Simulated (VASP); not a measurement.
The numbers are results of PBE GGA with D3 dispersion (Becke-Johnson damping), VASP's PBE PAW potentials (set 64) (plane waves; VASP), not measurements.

VASP ran on this input.

**KPOINTS_OPT**
```
k-points along high-symmetry lines
15
Line-mode
Reciprocal
  0.000000   0.000000   0.000000 ! GAMMA
  0.500000   0.000000   0.000000 ! M

  0.500000   0.000000   0.000000 ! M
  0.333333   0.333333   0.000000 ! K

  0.333333   0.333333   0.000000 ! K
  0.000000   0.000000   0.000000 ! GAMMA
```

### KPOINTS
```
Automatic mesh
0
Gamma
12 12 1
0 0 0
```

File POSCAR:
```
MgI2 monolayer
1
    3.9677305216     0.0000000000     0.0000000000
   -1.9838652608     3.4361550233     0.0000000000
    0.0000000000     0.0000000000    19.4790081612
I Mg
2 1
Direct
  0.6666670000   0.3333330000   0.4109972345
  0.3333330000   0.6666670000   0.5890027655
  0.0000000000   0.0000000000   0.5000000000
```

**INCAR**
```
! general
SYSTEM  = MgI2 monolayer
PREC    = Accurate
ENCUT   = 400   ! plane-wave cut-off (eV)
LREAL   = .FALSE.   ! projection in real space or not
LASPH   = .TRUE.
ISYM    = 0

! electronic loop
EDIFF   = 1E-6   ! SCF stop (eV)
NELM    = 100   ! most electronic steps
ALGO    = Normal   ! blocked Davidson
LMAXMIX = 4   ! l cut-off of mixed one-centre charges

! smearing
ISMEAR  = 0   ! Gaussian
SIGMA   = 0.05   ! width (eV)

! functional
GGA     = PE
IVDW    = 12   ! D3, Becke-Johnson

! ions
ISIF    = 2   ! forces and stress, cell fixed

! output
LWAVE   = .FALSE.
LCHARG  = .FALSE.
LORBIT  = 11   ! lm-projected
LVHAR   = .TRUE.

! other
LDIPOL  = .TRUE.
IDIPOL  = 3
DIPOL   = 0.5 0.5 0.5
```

POTCAR, in this order: I Mg (PBE.64 set). Program: vasp_std.

Output of the run:

File OUTCAR:
```
 ion  position               nearest neighbor table
   1  0.667  0.333  0.411-   3 2.87   3 2.87   3 2.87
   2  0.333  0.667  0.589-   3 2.87   3 2.87   3 2.87
   3  0.000  0.000  0.500-   1 2.87   2 2.87   2 2.87   1 2.87   1 2.87   2 2.87
 Subroutine IBZKPT returns following result:
 Found     74 irreducible k-points:

 Following reciprocal coordinates:
            Coordinates               Weight
  0.000000  0.000000  0.000000      1.000000
  0.083333 -0.000000  0.000000      2.000000
  0.000000  0.083333  0.000000      2.000000
 -0.083333  0.083333  0.000000      2.000000
  0.166667  0.000000  0.000000      2.000000
  0.000000  0.166667  0.000000      2.000000
 -0.166667  0.166667  0.000000      2.000000
  0.250000 -0.000000  0.000000      2.000000
  0.000000  0.250000  0.000000      2.000000
 -0.250000  0.250000  0.000000      2.000000
  0.333333 -0.000000  0.000000      2.000000
  0.000000  0.333333  0.000000      2.000000
 -0.333333  0.333333  0.000000      2.000000
  0.416667 -0.000000  0.000000      2.000000
  0.000000  0.416667  0.000000      2.000000
 -0.416667  0.416667  0.000000      2.000000
  0.500000 -0.000000  0.000000      1.000000
  0.000000  0.500000  0.000000      1.000000
  0.500000  0.500000  0.000000      1.000000
  0.083333  0.083333  0.000000      2.000000
 -0.083333  0.166667  0.000000      2.000000
 -0.166667  0.083333  0.000000      2.000000
  0.166667  0.083333  0.000000      2.000000
 -0.083333  0.250000  0.000000      2.000000
 -0.250000  0.166667  0.000000      2.000000
 -0.166667  0.250000  0.000000      2.000000
  0.083333  0.166667  0.000000      2.000000
  0.250000 -0.083333  0.000000      2.000000
  0.250000  0.083333  0.000000      2.000000
 -0.083333  0.333333  0.000000      2.000000
 -0.333333  0.250000  0.000000      2.000000
 -0.250000  0.333333  0.000000      2.000000
  0.083333  0.250000  0.000000      2.000000
  0.333333 -0.083333  0.000000      2.000000
  0.333333  0.083333  0.000000      2.000000
 -0.083333  0.416667  0.000000      2.000000
 -0.416667  0.333333  0.000000      2.000000
 -0.333333  0.416667  0.000000      2.000000
  0.083333  0.333333  0.000000      2.000000
  0.416667 -0.083333  0.000000      2.000000
   k-points           NKPTS =     74   k-points in BZ     NKDIM =     74   number of bands    NBANDS=     12
   number of dos      NEDOS =    301   number of ions     NIONS =      3
   total plane-waves  NPLWV = 100352
   dimension x,y,z NGX =    28 NGY =   28 NGZ =  128
   dimension x,y,z NGXF=    56 NGYF=   56 NGZF=  256
   ions per type =               2   1
   PREC   = accura    normal or accurate (medium, high low for compatibility)
   ISTART =      0    job   : 0-new  1-cont  2-samecut
   ICHARG =      2    charge: 1-file 2-atom 10-const
   ISPIN  =      1    spin polarized calculation?
   LNONCOLLINEAR =      F non collinear calculations
   LSORBIT =      F    spin-orbit coupling
   INIWAV =      1    electr: 0-lowe 1-rand  2-diag
   ENCUT  =  400.0 eV  29.40 Ry    5.42 a.u.   6.47  6.47 31.77*2*pi/ulx,y,z
   NELM   =    100;   NELMIN=  2; NELMDL= -5     # of ELM steps
   EDIFF  = 0.1E-05   stopping-criterion for ELM
   LREAL  =      F    real-space projection
   NLSPLINE    = F    spline interpolate recip. space projectors
   LMAXMIX     =    4 max onsite mixed and CHGCAR
   VOSKOWN=      0    Vosko Wilk Nusair interpolation
   EDIFFG = 0.1E-04   stopping-criterion for IOM
   NSW    =      0    number of steps for IOM
   NBLOCK =      1;   KBLOCK =      1    inner block; outer block
   IBRION =     -1    ionic relax: 0-MD 1-quasi-New 2-CG
   NFREE  =      0    steps in history (QN), initial steepest desc. (CG)
   ISIF   =      2    stress and relaxation
...
```

OSZICAR:
```
       N       E                     dE             d eps       ncg     rms          rms(c)
DAV:   1     0.102994661320E+03    0.10299E+03   -0.41631E+03  1776   0.754E+02
DAV:   2     0.446382697350E+01   -0.98531E+02   -0.92147E+02  3048   0.133E+02
DAV:   3    -0.733209835400E+01   -0.11796E+02   -0.11715E+02  2244   0.589E+01
DAV:   4    -0.772209136735E+01   -0.38999E+00   -0.38973E+00  2288   0.133E+01
DAV:   5    -0.773357814416E+01   -0.11487E-01   -0.11486E-01  2436   0.261E+00    0.452E+00
DAV:   6    -0.762625642569E+01    0.10732E+00   -0.13482E-01  2132   0.203E+00    0.302E+00
DAV:   7    -0.760806906071E+01    0.18187E-01   -0.19138E-01  2164   0.245E+00    0.569E-01
DAV:   8    -0.760210711217E+01    0.59619E-02   -0.21766E-02  2124   0.871E-01    0.311E-01
DAV:   9    -0.760217484042E+01   -0.67728E-04   -0.15220E-03  2344   0.271E-01    0.172E-01
DAV:  10    -0.760216784785E+01    0.69926E-05   -0.13586E-04  2112   0.938E-02    0.409E-02
DAV:  11    -0.760221548728E+01   -0.47639E-04   -0.10377E-04  2104   0.532E-02    0.530E-02
DAV:  12    -0.760223002755E+01   -0.14540E-04   -0.62279E-06  2288   0.151E-02    0.307E-02
DAV:  13    -0.760228546990E+01   -0.55442E-04   -0.99394E-06  2140   0.169E-02    0.266E-02
DAV:  14    -0.760231870708E+01   -0.33237E-04   -0.87833E-06  2172   0.134E-02    0.275E-02
DAV:  15    -0.760232552918E+01   -0.68221E-05   -0.11841E-06  1656   0.595E-03    0.390E-03
DAV:  16    -0.760233647870E+01   -0.10950E-04   -0.25425E-06  1880   0.771E-03    0.139E-02
DAV:  17    -0.760233860542E+01   -0.21267E-05   -0.19883E-07  1720   0.303E-03    0.630E-03
DAV:  18    -0.760234514001E+01   -0.65346E-05   -0.30245E-07  1616   0.281E-03    0.234E-03
DAV:  19    -0.760234854691E+01   -0.34069E-05   -0.13535E-07  1636   0.154E-03    0.759E-04
DAV:  20    -0.760235143968E+01   -0.28928E-05   -0.66678E-08  1496   0.110E-03    0.234E-04
DAV:  21    -0.760235254348E+01   -0.11038E-05   -0.37270E-08  1600   0.644E-04    0.384E-04
DAV:  22    -0.760235296235E+01   -0.41887E-06   -0.17645E-08  1468   0.412E-04
   1 F= -.83634410E+01 E0= -.83634410E+01  d E =-.210689E-13
       N       E                     dE             ncg
```

OUTCAR:
```
------------------------ aborting loop because EDIFF is reached ----------------------------------------
 Edisp (eV)   -0.76109
  FORCE on cell =-STRESS in cart. coord.  units (eV):
  Direction    XX          YY          ZZ          XY          YZ          ZX
  --------------------------------------------------------------------------------------
  Total       1.69156     1.69157     0.02941    -0.00000    -0.00001     0.00001
  in kB      10.20511    10.20511     0.17740    -0.00002    -0.00004     0.00008
  external pressure =        6.86 kB  Pullay stress =        0.00 kB
  volume of cell :      265.57
      direct lattice vectors                 reciprocal lattice vectors
     3.967730522  0.000000000  0.000000000     0.252033245  0.145511479  0.000000000
    -1.983865261  3.436155023  0.000000000     0.000000000  0.291022958  0.000000000
     0.000000000  0.000000000 19.479008161     0.000000000  0.000000000  0.051337316
 POSITION                                       TOTAL-FORCE (eV/Angst)
 -----------------------------------------------------------------------------------
      1.98387      1.14538      8.00582        -0.000004      0.000002     -0.012392
     -0.00000      2.29077     11.47319         0.000004     -0.000002      0.012392
      0.00000      0.00000      9.73950         0.000000      0.000000      0.000000
 -----------------------------------------------------------------------------------
    total drift:                               -0.000000      0.000000     -0.000000
  FREE ENERGIE OF THE ION-ELECTRON SYSTEM (eV)
  ---------------------------------------------------
  free  energy   TOTEN  =        -8.3634410333 eV

  energy  without entropy=       -8.3634410333  energy(sigma->0) =       -8.36344103

 total charge

# of ion       s       p       d       tot
------------------------------------------
    1        1.507   2.838   0.015   4.360
    2        1.507   2.838   0.015   4.360
    3        0.144   0.123   0.033   0.299
--------------------------------------------------
tot          3.158   5.799   0.063   9.019
```
(Selected blocks of OUTCAR.)

The cell holds a wide vacuum, so values per volume refer to the whole cell.

The cell is a sheet with vacuum, built from a generated structure and compressed by 4% along both in-plane directions, so its lattice constant and stress aren't those of the unstrained monolayer.
